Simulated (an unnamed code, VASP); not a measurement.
# Cross-check of PbI2 (1T-PbI2, 1 layer) between VASP and the unnamed code, part 2 of 2

One calculation is typed for both programs; each brings its own data sets. How far apart do they land? Of the first pair: The structure shown is the start of the unnamed-code relaxation below; VASP solves that cell, so the two are compared at the walk's first step.

VASP 6.6.1 and the unnamed code.

So far: The structure; the unnamed code: relaxation, PBE.

**3. VASP: single point, PBE, start cell, pair 1**

Level of this step: VASP Kohn-Sham DFT of a periodic cell, PBE, VASP PAW PBE potentials, recommended; plane waves and PAW (I, Pb_d) (VASP).

The same cell, functional, mesh and smearing now go to VASP, with its own data sets.

Lines of VASP's logs that name or quote its potential files are left out.

Contents of INCAR:

```
ALGO = Normal
DIPOL = 0.5 0.5 0.500
EDIFF = 1E-6
ENCUT = 520
GGA = PE
IDIPOL = 3
ISIF = 2
ISMEAR = -1
LASPH = T
LCHARG = F
LDIPOL = T
LREAL = F
LWAVE = F
NBANDS = 21
NELM = 80
PREC = Accurate
SIGMA = 0.05
```

Contents of POSCAR:

```
PbI2
1.0
    4.6600000000      0.0000000000      0.0000000000
   -2.3300000000      4.0356783816      0.0000000000
    0.0000000000      0.0000000000     18.7888543820
I Pb
2 1
Direct
    0.6666666667      0.3333333333      0.4523958634
    0.3333333333      0.6666666667      0.5476041366
    0.0000000000      0.0000000000      0.5000000000
```

Contents of KPOINTS:

```
k-points
0
Gamma
  6 6 1
```

The projector-augmented-wave data sets are I and Pb_d (PBE family, release 64).

Run with:

```console
$ mpirun -np 1 vasp_std > vasp.out
```

Numbers of over 12 decimals in the logs are rounded to 6 here.

Log:

```text
[banner, memory and clock lines left out]
POSCAR found type information on POSCAR I Pb
 POSCAR found :  2 types and       3 ions
 LDA part: xc-table for (Slater+PW92), standard interpolation
 POSCAR, INCAR and KPOINTS ok, starting setup
 FFT: planning ... GRIDC
 FFT: planning ... GRID_SOFT
 FFT: planning ... GRID
 WAVECAR not read
 entering main loop
N       E                     dE             d eps       ncg     rms          rms(c)
DAV:   1     0.253510783981E+03    0.25351E+03   -0.10402E+04   302   0.989E+02
DAV:   2     0.230452652469E+02   -0.23047E+03   -0.22474E+03   414   0.245E+02
DAV:   3    -0.380275090292E+01   -0.26848E+02   -0.26374E+02   383   0.991E+01
DAV:   4    -0.487718075224E+01   -0.10744E+01   -0.10737E+01   439   0.270E+01
DAV:   5    -0.489206847689E+01   -0.14888E-01   -0.14887E-01   458   0.257E+00    0.999E+00
DAV:   6    -0.477266730381E+01    0.11940E+00   -0.18869E-01   411   0.354E+00    0.608E+00
DAV:   7    -0.475905799723E+01    0.13609E-01   -0.22738E-01   384   0.283E+00    0.667E-01
DAV:   8    -0.475559383289E+01    0.34642E-02   -0.42014E-02   353   0.190E+00    0.393E-01
DAV:   9    -0.475579203169E+01   -0.19820E-03   -0.24559E-03   381   0.529E-01    0.703E-02
DAV:  10    -0.475582088947E+01   -0.28858E-04   -0.16324E-04   390   0.125E-01    0.191E-02
DAV:  11    -0.475591533925E+01   -0.94450E-04   -0.10564E-04   358   0.103E-01    0.120E-02
DAV:  12    -0.475593758452E+01   -0.22245E-04   -0.62397E-06   418   0.348E-02    0.792E-03
DAV:  13    -0.475601087856E+01   -0.73294E-04   -0.80237E-06   327   0.217E-02    0.546E-03
DAV:  14    -0.475606418012E+01   -0.53302E-04   -0.64218E-06   274   0.994E-03    0.290E-03
DAV:  15    -0.475607867003E+01   -0.14490E-04   -0.21470E-06   266   0.512E-03    0.234E-03
DAV:  16    -0.475608583828E+01   -0.71683E-05   -0.31151E-07   291   0.705E-03    0.176E-03
DAV:  17    -0.475608983157E+01   -0.39933E-05   -0.15368E-07   273   0.154E-03    0.928E-04
DAV:  18    -0.475609309908E+01   -0.32675E-05   -0.16944E-07   273   0.188E-03    0.132E-03
DAV:  19    -0.475609572255E+01   -0.26235E-05   -0.43267E-08   262   0.932E-04    0.296E-04
DAV:  20    -0.475609736247E+01   -0.16399E-05   -0.43336E-08   250   0.773E-04    0.481E-04
DAV:  21    -0.475609787394E+01   -0.51147E-06   -0.13002E-08   257   0.784E-04
   1 F= -.47560979E+01 E0= -.47560978E+01  d E =-.666147E-07
```

OUTCAR, selected parts (step 3):

```text
 ion  position               nearest neighbor table
   1  0.667  0.333  0.452-   3 2.84   3 2.84   3 2.84   2 3.23   2 3.23   2 3.23
   2  0.333  0.667  0.548-   3 2.84   3 2.84   3 2.84   1 3.23   1 3.23   1 3.23
   3  0.000  0.000  0.500-   1 2.84   2 2.84   2 2.84   1 2.84   1 2.84   2 2.84

----------------------------------------------------------------------------------------

  volume of cell :     353.3481

  direct lattice vectors                    reciprocal lattice vectors
     4.660000000  0.000000000  0.000000000     0.214592275  0.123894908  0.000000000
    -2.330000000  4.035678382  0.000000000     0.000000000  0.247789815  0.000000000
     0.000000000  0.000000000 18.788854382     0.000000000  0.000000000  0.053223043

 Following reciprocal coordinates:
            Coordinates               Weight
  0.000000  0.000000  0.000000      1.000000
  0.166667  0.000000  0.000000      6.000000
  0.333333  0.000000  0.000000      6.000000
  0.500000  0.000000  0.000000      3.000000
  0.166667  0.166667  0.000000      6.000000
  0.333333  0.166667  0.000000     12.000000
  0.333333  0.333333  0.000000      2.000000
   k-points           NKPTS =      7   k-points in BZ     NKDIM =      7   number of bands    NBANDS=     21
   number of dos      NEDOS =    301   number of ions     NIONS =      3
   total plane-waves  NPLWV = 181440
   dimension x,y,z NGX =    36 NGY =   36 NGZ =  140
   dimension x,y,z NGXF=    72 NGYF=   72 NGZF=  280
   ions per type =               2   1
   NGX,Y,Z   is equivalent  to a cutoff of  12.84, 12.84, 12.39 a.u.
   NGXF,Y,Z  is equivalent  to a cutoff of  25.69, 25.69, 24.77 a.u.
 SYSTEM =  unknown system
   PREC   = accura    normal or accurate (medium, high low for compatibility)
   ISTART =      0    job   : 0-new  1-cont  2-samecut
   ICHARG =      2    charge: 1-file 2-atom 10-const
   ISPIN  =      1    spin polarized calculation?
   LNONCOLLINEAR =      F non collinear calculations
   LSORBIT =      F    spin-orbit coupling
[...]
ISMEAR =    -1;   SIGMA  =   0.05  broadening in eV -4-tet -1-fermi 0-gaus
   EFERMI_NEDOS =   21; number of points for ismear=-14 and -15
   IALGO  =     38    algorithm
   IMIX   =      4    mixing-type and parameters
     AMIX     =   0.40;   BMIX     =  1.00
     AMIX_MAG =   1.60;   BMIX_MAG =  1.00
  volume/ion in A,a.u.               =     117.78       794.84
  Fermi-wavevector in a.u.,A,eV,Ry     =   0.703169  1.328797  6.727361  0.494447
  Thomas-Fermi vector in A             =   1.788067
   LORBIT       =      0    0 simple, 1 ext, 2 COOP (PROOUT), +10 PAW based schemes
   GGA     = PE    functional components
   LHFCALC =     F    Hartree Fock is set to
   AEXX    =    0.0000 exact exchange contribution
   IVDW    =     0    specifies the selected vdW correction
   LEPSILON=     F    determine dielectric tensor
   LRPA    =     F    only Hartree local field effects (RPA)
 non-spin polarized calculation
  energy-cutoff  :      520.00
  volume of cell :      353.35
 maximum number of plane-waves:      9535
 NGX is ok and might be reduce to    36
   NGX = 17   NGY = 17   NGZ = 69

 dipolmoment           0.000000      0.000000     -0.000000 electrons x Angstroem

 number of electron      27.9999996 magnetization

 dipolmoment           0.000000      0.000000      0.000000 electrons x Angstroem

 Free energy of the ion-electron system (eV)
  ---------------------------------------------------
  PAW double counting   =      2735.69901213    -2668.29527112
  entropy T*S    EENTRO =        -0.00000007
  ext. energy  EPLUGINS =         0.00000000
  ---------------------------------------------------
  free energy    TOTEN  =        -4.75609787 eV

  energy without entropy =       -4.75609781  energy(sigma->0) =       -4.75609784

 E-fermi :  -0.7804

 val. band max:       -1.5426087996   @ k =   0.5000   0.0000   0.0000
 cond. band min:       0.0177013650   @ k =   0.1667   0.0000   0.0000
 fundamental gap:      1.5603101647
 Fermi energy:        -0.7804273859

 k-point     1 :       0.0000    0.0000    0.0000
  band No.  band energies     occupation
      1     -18.8213      2.00000
      2     -18.7623      2.00000
      3     -18.7623      2.00000
      4     -18.5833      2.00000
      5     -18.5833      2.00000
      6     -16.7718      2.00000
      7     -13.9866      2.00000
      8      -7.8415      2.00000
      9      -5.3449      2.00000
     10      -5.3449      2.00000
     11      -5.2823      2.00000
     12      -5.2823      2.00000
     13      -4.4425      2.00000
     14      -4.3039      2.00000
     15       0.1944      0.00000
     16       1.0355      0.00000
     17       1.0355      0.00000
     18       2.2455      0.00000
     19       2.4210      0.00000
     20       3.3018      0.00000
     21       4.2681      0.00000

 k-point     2 :       0.1667    0.0000    0.0000
  band No.  band energies     occupation
      1     -18.8121      2.00000
      2     -18.7602      2.00000
      3     -18.7500      2.00000
      4     -18.5878      2.00000
      5     -18.5836      2.00000
      6     -16.6100      2.00000
      7     -13.9803      2.00000
      8      -8.9985      2.00000
      9      -6.4710      2.00000
     10      -6.2693      2.00000
     11      -4.7132      2.00000
     12      -4.1024      2.00000
     13      -3.7173      2.00000
     14      -3.2584      2.00000
     15       0.0177      0.00000
     16       0.8483      0.00000
     17       1.2659      0.00000
     18       2.6086      0.00000
     19       2.7838      0.00000
     20       3.6476      0.00000
     21       4.3874      0.00000

 k-point     3 :       0.3333    0.0000    0.0000
  band No.  band energies     occupation
      1     -18.8961      2.00000
      2     -18.7261      2.00000
      3     -18.6650      2.00000
      4     -18.5946      2.00000
      5     -18.5829      2.00000
      6     -16.1082      2.00000
      7     -14.1744      2.00000
      8     -10.4663      2.00000
      9      -7.2695      2.00000
     10      -6.5972      2.00000
     11      -4.6908      2.00000
     12      -3.2938      2.00000
     13      -3.2745      2.00000
     14      -2.2462      2.00000
     15       0.2091      0.00000
     16       2.1265      0.00000
     17       2.3048      0.00000
     18       3.3258      0.00000
     19       3.5778      0.00000
     20       4.0122      0.00000
     21       4.4289      0.00000

------------------------ aborting loop because EDIFF is reached ----------------------------------------

 vacuum level on the upper side and lower side of the slab       (xc-potential included)        -0.105        -0.105

  FORCE on cell =-STRESS in cart. coord.  units (eV):
  Direction    XX          YY          ZZ          XY          YZ          ZX
  --------------------------------------------------------------------------------------
  augment    48.00920    48.00922    46.14240     0.00002     0.00000    -0.00000
  -------------------------------------------------------------------------------------
  Total       20.4332910     20.4332910      7.5296503      0.0000000      0.0000000      0.0000000
  in kB       92.6501523     92.6501523     34.1415019      0.0000000      0.0000000      0.0000000
  external PRESSURE =      73.1472688 kB  Pullay stress =       0.0000000 kB

 VOLUME and BASIS-vectors are now :
 -----------------------------------------------------------------------------
  energy-cutoff  :      520.00
  volume of cell :      353.35
      direct lattice vectors                 reciprocal lattice vectors
     4.660000000  0.000000000  0.000000000     0.214592275  0.123894908  0.000000000
    -2.330000000  4.035678382  0.000000000     0.000000000  0.247789815  0.000000000
     0.000000000  0.000000000 18.788854382     0.000000000  0.000000000  0.053223043

 POSITION                                       TOTAL-FORCE (eV/Angst)
 -----------------------------------------------------------------------------------
      2.33000      1.34523      8.50000        -0.000000      0.000000     -4.218660
     -0.00000      2.69045     10.28885         0.000000      0.000000      4.218660
      0.00000      0.00000      9.39443        -0.000000      0.000000      0.000000
 -----------------------------------------------------------------------------------
    total drift:                                0.000000     -0.000000      0.000000

  FREE ENERGIE OF THE ION-ELECTRON SYSTEM (eV)
  ---------------------------------------------------
  free  energy   TOTEN  =        -4.7560978739 eV

  energy  without entropy=       -4.7560978073  energy(sigma->0) =       -4.75609784

 vacuum level on the upper side and lower side of the slab         2.926         2.926

[... 4 further parts left out ...]
```

**4. Comparison**

Known differences besides the potentials themselves: the data sets hold 48 valence electrons in the unnamed code (on its default PAW (the set named soft_2) files) and 28 in VASP; the cutoff is 420 eV in the unnamed code and 520 eV in VASP. Total energies have different zeros and are not compared.

Forces (eV/Å; atoms numbered as in POSCAR):

| atom | unnamed code x, y, z | VASP x, y, z |
| --- | --- | --- |
| I1 | 0.000, 0.000, -4.226 | 0.000, 0.000, -4.219 |
| I2 | 0.000, 0.000, 4.226 | 0.000, 0.000, 4.219 |
| Pb3 | 0.000, 0.000, 0.000 | 0.000, 0.000, 0.000 |

The forces differ by 3.6 meV/Å r.m.s., which is 0.2 % of the r.m.s. force of 1.989 eV/Å (both taken over all components). Where the cell holds vacuum, a pressure given here is an average over it and none of the material.

**5. The unnamed code: relaxation, PBE**

This run makes the geometry at which the two programs are then compared.

The structure compared here is the end of the unnamed-code relaxation.

This is the run of step 2 again, met here at its other cell.

**6. VASP: single point, PBE, cell relaxed in part, pair 2**

The same cell, functional, mesh and smearing now go to VASP, with its own data sets.

Contents of INCAR:

```
SYSTEM = PbI2
  PREC = Accurate
  ENCUT = 520
  EDIFF = 1E-6
  ISMEAR = -1
  SIGMA = 0.05
  LREAL = .FALSE.
  LASPH = .TRUE.
  NELM = 100
  ALGO = Normal
  ISIF = 2
  LWAVE = .FALSE.
  LCHARG = .TRUE.
  LDIPOL = .TRUE.
  IDIPOL = 3
  DIPOL = 0.5 0.5 0.500
  GGA = PE
  LELF = .TRUE.
  LVHAR = .TRUE.
  LVACPOTAV = .TRUE.
  NBANDS = 21
```

Contents of POSCAR:

```
PbI2
1.0
    4.6712562066      0.0000000000      0.0000000000
   -2.3356281033      4.0454265425      0.0000000000
    0.0000000000      0.0000000000     18.7888543820
I Pb
2 1
Direct
    0.6666666667      0.3333333333      0.4009332391
    0.3333333333      0.6666666667      0.5990665161
    0.0000000000      0.0000000000      0.5000002448
```

Contents of KPOINTS:

```
regular mesh
0
G
  6 6 1
  0 0 0
```

Run with:

```console
$ mpirun -np 1 vasp_std > vasp.out
```

Log:

```text
[... set-up lines as in an earlier step ...]
 entering main loop
N       E                     dE             d eps       ncg     rms          rms(c)
DAV:   1     0.243181001580E+03    0.24318E+03   -0.98939E+03   294   0.975E+02
DAV:   2     0.168476014123E+02   -0.22633E+03   -0.22135E+03   434   0.247E+02
DAV:   3    -0.771558280111E+01   -0.24563E+02   -0.24455E+02   359   0.958E+01
DAV:   4    -0.882327494303E+01   -0.11077E+01   -0.11073E+01   416   0.310E+01
[...]
DAV:  16    -0.861225273033E+01   -0.11078E-04   -0.63722E-07   268   0.216E-03    0.369E-04
DAV:  17    -0.861225458013E+01   -0.18498E-05   -0.69423E-08   275   0.965E-04    0.358E-04
DAV:  18    -0.861225527234E+01   -0.69221E-06   -0.30335E-08   236   0.652E-04
   1 F= -.86122553E+01 E0= -.86122553E+01  d E =-.660829E-10
[... lines that VASP prints between these steps are left out, but for these:]
|                                                                             |
|           W    W    AA    RRRRR   N    N  II  N    N   GGGG   !!!           |
|           W    W   A  A   R    R  NN   N  II  NN   N  G    G  !!!           |
|           W    W  A    A  R    R  N N  N  II  N N  N  G       !!!           |
|           W WW W  AAAAAA  RRRRR   N  N N  II  N  N N  G  GGG   !            |
|           WW  WW  A    A  R   R   N   NN  II  N   NN  G    G                |
|           W    W  A    A  R    R  N    N  II  N    N   GGGG   !!!           |
|                                                                             |
|     Did not find any points to average over, which means that no vacuum     |
|     field-free region was found. Please increase the size of  your cell     |
|     in the dimension of the dipole correction to obtain accurate            |
|     workfunction values.                                                    |
|                                                                             |
```

Parts of OUTCAR (step 6):

```text
 POSITION                                       TOTAL-FORCE (eV/Angst)
 -----------------------------------------------------------------------------------
      2.33563      1.34848      7.53308        -0.000000      0.000000      0.002360
     -0.00000      2.69695     11.25577         0.000000     -0.000000     -0.002360
      0.00000      0.00000      9.39443        -0.000000      0.000000      0.000000
 -----------------------------------------------------------------------------------
    total drift:                               -0.000000      0.000000     -0.002100

  FREE ENERGIE OF THE ION-ELECTRON SYSTEM (eV)
  ---------------------------------------------------
  free  energy   TOTEN  =        -8.6122552723 eV

  energy  without entropy=       -8.6122552723  energy(sigma->0) =       -8.61225527

[... 1 further part left out ...]
[key lines of the parts left out:]
E-fermi :  -2.2115
```

**7. Comparison**

What differs besides the data sets and the points named for the pairs above, as far as they apply: the data sets hold 48 valence electrons in the unnamed code (on its default PAW (the set named soft_2) files) and 28 in VASP; the unnamed code's pressure holds a Pulay correction, VASP's none. Total energies have different zeros and are not compared.

Both answers:

| quantity | unnamed code | VASP | difference |
| --- | --- | --- | --- |
| pressure (GPa) | 0.00 | -0.01 | +0.01 |
| gap on the k mesh (eV) | 2.539 | 2.537 | +0.002 |

A gap on the mesh is an upper bound, since the band edges may lie between its points; neither run holds spin-orbit coupling, which can move the band edges of a compound of Pb. Where the cell holds vacuum, a pressure given here is an average over it and none of the material.

**8. What came out**

| Quantity | Value |
| --- | --- |
| r.m.s. force difference (single point, PBE, start cell, pair 1) | 0.18 % of the r.m.s. force |
| difference in gap on the k mesh (single point, PBE, cell relaxed in part, pair 2) | 0.0024 eV |

In words: The r.m.s. force difference is 0.18 % of the r.m.s. force (single point, PBE, start cell, pair 1), within the 3 % picked in this series as the mark of a large difference. The data sets hold unlike numbers of valence electrons (48 in the unnamed code and 28 in VASP), so part of the differences may come from the potentials. How closely two codes agree says nothing of how well the functional describes the real material.

[Lines on the potential files, build, host, timing and source positions are cut from VASP's logs without a mark.]

[Logs are printed without paths, hosts, clocks, repeated set-up lines and the standing remarks that a program may print on its own settings, such as how far it seeks lower states.]

[Hosts, paths, dates, database ids (printed as entryN), source tags and the programs' standing remarks are cut or masked in the printed files.]

[VASP runs that did not converge can be left out without a line of their own.]
